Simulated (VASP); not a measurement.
Consider the following.

```
MnSb
1.0
    1.88728    -3.26887     0.00000
    1.88728     3.26887     0.00000
    0.00000     0.00000     5.13975
Mn Sb
2 2
Direct
  0.00000   0.00000   0.50000
  0.00000   0.00000   0.00000
  0.33333   0.66667   0.25000
  0.66667   0.33333   0.75000
```
Starting moments (μB, in the order of the record's atoms Mn Mn Sb Sb): 2.8 2.8 -0.1 -0.1.

Computed with PBEsol GGA, VASP's PBE PAW potentials (set 64) (plane waves; VASP). Numerical set-up: 500 eV cut-off, 9×9×6 Γ-centred mesh, first-order Methfessel-Paxton smearing of 0.10 eV, potentials Mn_pv Sb.

Energy and stress use the plane-wave basis of the starting cell.

Q: The ions, cell shape and volume at an external pressure of 30.0 GPa are relaxed. Give the cell that the relaxation ends in.

A: 
```
MnSb
1.0
    1.85593    -3.21456     0.00000
    1.85593     3.21456     0.00000
    0.00000     0.00000     5.03523
Mn Sb
2 2
Direct
  0.00000   0.00000   0.50000
  0.00000   0.00000   0.00000
  0.33333   0.66667   0.25000
  0.66667   0.33333   0.75000
```
Space group P6_3/mmc (194), at a tolerance of 0.03 Å. The cell ends with 3.29 μB, on the sites 1.68 1.68 -0.07 -0.07 μB.

Q: How do energy and volume change from the first to the last step?

A: The energy (σ→0) changes by +124.7 meV/atom and the volume by -5.3 %, in 6 ionic steps.

The compound is MnSb in the NiAs type structure. This run relaxes it under an external pressure of 30 GPa. Symmetry was kept, so distortions that lower it aren't found.
